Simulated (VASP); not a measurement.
Output of a VASP run:

OUTCAR:
```
 ion  position               nearest neighbor table
   1  0.337  0.343  0.320-   5 2.28   6 2.32   8 2.33   4 2.41   3 2.44   7 2.47
   2  0.657  0.673  0.666-   3 2.33   4 2.33   5 2.35   6 2.42   8 2.43   7 2.44
   3  0.721  0.064  0.440-   2 2.33   1 2.44
   4  0.280  0.929  0.569-   2 2.33   1 2.41
   5  0.434  0.710  0.076-   1 2.28   2 2.35
   6  0.562  0.278  0.929-   1 2.32   2 2.42
   7  0.073  0.433  0.727-   2 2.44   1 2.47
   8  0.935  0.571  0.272-   1 2.33   2 2.43
  LATTYP: Found a trigonal (rhomboedric) cell.
 ALAT       =     6.9580788842
 COS(alpha) =     0.6217568083
 Subroutine PRICEL returns:
 Original cell was already a primitive cell.
 Subroutine GETGRP returns: Found  1 space group operations
The static configuration has the point symmetry C_1 .
The dynamic configuration has the point symmetry C_1 .
The overall configuration has the point symmetry C_1 .
 Subroutine INISYM returns: Found  1 space group operations
 Subroutine IBZKPT returns following result:
 Found     14 irreducible k-points:

 Following reciprocal coordinates:
            Coordinates               Weight
  0.000000  0.000000  0.000000      1.000000
  0.333333 -0.000000 -0.000000      2.000000
 -0.000000  0.333333 -0.000000      2.000000
 -0.000000 -0.000000  0.333333      2.000000
  0.333333  0.333333 -0.000000      2.000000
 -0.333333  0.000000 -0.333333      2.000000
 -0.000000  0.333333  0.333333      2.000000
 -0.333333  0.333333  0.000000      2.000000
  0.333333 -0.000000 -0.333333      2.000000
  0.000000 -0.333333  0.333333      2.000000
  0.333333  0.333333  0.333333      2.000000
 -0.333333  0.333333  0.333333      2.000000
  0.333333 -0.333333  0.333333      2.000000
  0.333333  0.333333 -0.333333      2.000000
   k-points           NKPTS =     14   k-points in BZ     NKDIM =     14   number of bands    NBANDS=     42
   number of dos      NEDOS =    301   number of ions     NIONS =      8
   total plane-waves  NPLWV =  64000
   dimension x,y,z NGX =    40 NGY =   40 NGZ =   40
   dimension x,y,z NGXF=    80 NGYF=   80 NGZF=   80
   ions per type =               2   6
   PREC   = accura    normal or accurate (medium, high low for compatibility)
   ISTART =      0    job   : 0-new  1-cont  2-samecut
   ICHARG =      2    charge: 1-file 2-atom 10-const
   ISPIN  =      2    spin polarized calculation?
   LNONCOLLINEAR =      F non collinear calculations
   LSORBIT =      F    spin-orbit coupling
   INIWAV =      1    electr: 0-lowe 1-rand  2-diag
   ENCUT  =  300.0 eV  22.05 Ry    4.70 a.u.   9.83  9.83  9.83*2*pi/ulx,y,z
   NELM   =    100;   NELMIN=  2; NELMDL= -5     # of ELM steps
   EDIFF  = 0.1E-05   stopping-criterion for ELM
   LREAL  =      F    real-space projection
   NLSPLINE    = F    spline interpolate recip. space projectors
   LMAXMIX     =    4 max onsite mixed and CHGCAR
   VOSKOWN=      0    Vosko Wilk Nusair interpolation
   EDIFFG = 0.1E-04   stopping-criterion for IOM
   NSW    =      0    number of steps for IOM
   NBLOCK =      1;   KBLOCK =      1    inner block; outer block
   IBRION =     -1    ionic relax: 0-MD 1-quasi-New 2-CG
   NFREE  =      0    steps in history (QN), initial steepest desc. (CG)
   ISIF   =      2    stress and relaxation
   ISYM   =      2    0-nonsym 1-usesym 2-fastsym
   TEIN   =    0.0    initial temperature
   TEBEG  =    0.0;   TEEND  =   0.0 temperature during run
   SMASS  =  -3.00    Nose mass-parameter (am)
   PSTRESS=    0.0 pullay stress
   NELECT =      66.0000    total number of electrons
   EFERMI =   0.00;   METHOD = LEGACY
   ISMEAR =    -1;   SIGMA  =   0.05  broadening in eV -4-tet -1-fermi 0-gaus
   IALGO  =     38    algorithm
   LDIAG  =      T    sub-space diagonalisation (order eigenvalues)
   IMIX   =      4    mixing-type and parameters
     AMIX     =   0.40;   BMIX     =  1.00
     AMIX_MAG =   1.60;   BMIX_MAG =  1.00
     AMIN     =   0.10
   GGA     = PS    functional components
   VOSKOWN =     0    Vosko Wilk Nusair interpolation
...
```

**OSZICAR**
```
       N       E                     dE             d eps       ncg     rms          rms(c)
DAV:   1     0.470012545935E+03    0.47001E+03   -0.25866E+04  2784   0.966E+02
DAV:   2    -0.238779977089E+01   -0.47240E+03   -0.45434E+03  2956   0.294E+02
DAV:   3    -0.444026501843E+02   -0.42015E+02   -0.41716E+02  2600   0.928E+01
DAV:   4    -0.453081148049E+02   -0.90546E+00   -0.90407E+00  2734   0.147E+01
DAV:   5    -0.453340828858E+02   -0.25968E-01   -0.25963E-01  3086   0.232E+00    0.205E+01
DAV:   6    -0.421675389247E+02    0.31665E+01   -0.34826E+01  2766   0.451E+01    0.183E+01
DAV:   7    -0.411224534966E+02    0.10451E+01   -0.80322E+00  2558   0.364E+01    0.880E+00
DAV:   8    -0.410680464246E+02    0.54407E-01   -0.10822E+00  2460   0.598E+00    0.417E+00
DAV:   9    -0.410944626451E+02   -0.26416E-01   -0.16414E-01  2830   0.338E+00    0.163E+00
DAV:  10    -0.410797319479E+02    0.14731E-01   -0.73500E-02  2460   0.270E+00    0.689E-01
DAV:  11    -0.410801829648E+02   -0.45102E-03   -0.74177E-03  2952   0.615E-01    0.394E-01
DAV:  12    -0.410803894275E+02   -0.20646E-03   -0.18208E-03  2750   0.567E-01    0.261E-01
DAV:  13    -0.410803538905E+02    0.35537E-04   -0.45400E-04  2878   0.214E-01    0.113E-01
DAV:  14    -0.410803388389E+02    0.15052E-04   -0.18426E-04  2686   0.139E-01    0.379E-02
DAV:  15    -0.410803481470E+02   -0.93081E-05   -0.30468E-05  2718   0.320E-02    0.274E-02
DAV:  16    -0.410803520691E+02   -0.39221E-05   -0.68974E-06  2524   0.129E-02    0.117E-02
DAV:  17    -0.410803527027E+02   -0.63363E-06   -0.33038E-06  2046   0.173E-02
   1 F= -.41080353E+02 E0= -.41080353E+02  d E =-.265476E-06  mag=     6.0000
```

### OUTCAR
```
------------------------ aborting loop because EDIFF is reached ----------------------------------------
  FORCE on cell =-STRESS in cart. coord.  units (eV):
  Direction    XX          YY          ZZ          XY          YZ          ZX
  --------------------------------------------------------------------------------------
  Total       -4.8624759     -4.3661213     -4.5205634     -0.3038929      0.8221164     -0.4012846
  in kB      -40.8192059    -36.6524399    -37.9489408     -2.5511011      6.9014509     -3.3686785
  external PRESSURE =     -38.4735289 kB  Pullay stress =       0.0000000 kB
  volume of cell :      190.85
      direct lattice vectors                 reciprocal lattice vectors
     3.025937000  1.747026000  6.017181000     0.165238073  0.095400239  0.055396921
    -3.025937000  1.747026000  6.017181000    -0.165238073  0.095400239  0.055396921
     0.000000000 -3.494051000  6.017181000     0.000000000 -0.190800479  0.055396937
 POSITION                                       TOTAL-FORCE (eV/Angst)
 -----------------------------------------------------------------------------------
     -0.01851      0.06941      6.01433         0.265199     -0.998685      0.116643
     -0.04648     -0.00485     12.01355         0.690146      0.118141      0.117321
      1.98769     -0.16534      7.37741        -0.391004     -0.039070     -0.507161
     -1.96102      0.12464     10.69716         0.040246      0.280999      0.371545
     -0.83411      1.73310      7.34468        -0.016722      0.234782     -0.154619
      0.85811     -1.77929     10.64388        -0.259646      0.287923      0.511861
     -1.08750     -1.65697      7.42066        -0.218130      0.547618     -0.927387
      1.10181      1.67930     10.69449        -0.110090     -0.431708      0.471797
 -----------------------------------------------------------------------------------
    total drift:                               -0.000347      0.000133      0.002701
  FREE ENERGIE OF THE ION-ELECTRON SYSTEM (eV)
  ---------------------------------------------------
  free  energy   TOTEN  =       -41.0803527027 eV

  energy  without entropy=      -41.0803524372  energy(sigma->0) =      -41.08035257

 total charge

# of ion       s       p       d       tot
------------------------------------------
    1        0.260   6.262   3.997  10.519
    2        0.256   6.255   3.987  10.499
    3        1.594   3.479   0.000   5.073
    4        1.594   3.483   0.000   5.077
    5        1.595   3.492   0.000   5.086
    6        1.594   3.481   0.000   5.075
    7        1.593   3.465   0.000   5.059
    8        1.593   3.479   0.000   5.073
--------------------------------------------------
tot         10.078  33.396   7.985  51.460

 magnetization (x)

# of ion       s       p       d       tot
------------------------------------------
    1        0.024   0.029   2.822   2.875
    2        0.025   0.029   2.835   2.889
    3       -0.000  -0.030   0.000  -0.030
    4       -0.000  -0.026   0.000  -0.027
    5       -0.000  -0.022   0.000  -0.023
    6       -0.000  -0.025   0.000  -0.026
    7       -0.000  -0.040   0.000  -0.040
    8       -0.000  -0.030   0.000  -0.031
--------------------------------------------------
tot          0.047  -0.115   5.657   5.588
```
(Selected blocks of OUTCAR.)

### POSCAR
```
CrCl3
1
    3.0259370000     1.7470260000     6.0171810000
   -3.0259370000     1.7470260000     6.0171810000
    0.0000000000    -3.4940510000     6.0171810000
Cr Cl
2 6
Direct
  0.3367380000   0.3428560000   0.3199320000
  0.6573720000   0.6727310000   0.6664390000
  0.7213550000   0.0644700000   0.4402330000
  0.2804460000   0.9285150000   0.5688090000
  0.4343850000   0.7100370000   0.0761960000
  0.5616860000   0.2781010000   0.9291280000
  0.0733100000   0.4327030000   0.7272330000
  0.9347080000   0.5705870000   0.2720300000
```

Q: Reconstruct the remaining input files.

A: One answer among several that fit: the input of the run itself, PBEsol GGA, plane waves, VASP's PBE PAW potentials (set 64).

KPOINTS:
```
kpoints
0
gamma
  3 3 3
0 0 0
```

INCAR:
```
! general
SYSTEM =CrCl3
PREC   =Accurate
ENCUT  =300   ! plane-wave cut-off (eV)
LREAL  =.FALSE.   ! projection in real space or not
LASPH  =.TRUE.   ! aspherical one-centre terms

! electronic loop
EDIFF  =1E-6
NELM   =100
ALGO   =Normal   ! blocked Davidson
LMAXMIX=4

! smearing
ISMEAR =-1   ! Fermi-Dirac
SIGMA  =0.05   ! width (eV)

! functional
GGA    =PS   ! PBEsol

! spin
ISPIN  =2

! ions
ISIF   =2

! output
LWAVE  =.FALSE.
LCHARG =.FALSE.
LORBIT =11   ! lm-projected
```

POTCAR, in this order: Cr_pv Cl (PBE.64 set). Program: vasp_std. The INCAR's line for the spin-polarised start is left out here.

At this cut-off the stress carries a Pulay error, which pulls relaxed volumes low. The run has a spin-polarised start. Other spin orders were not tried in this run.

The structure comes from a computed database's CrCl3 entry (R-3); how it stands against other phases isn't given here. The cell was not relaxed at this level, atoms are displaced from their ideal sites.
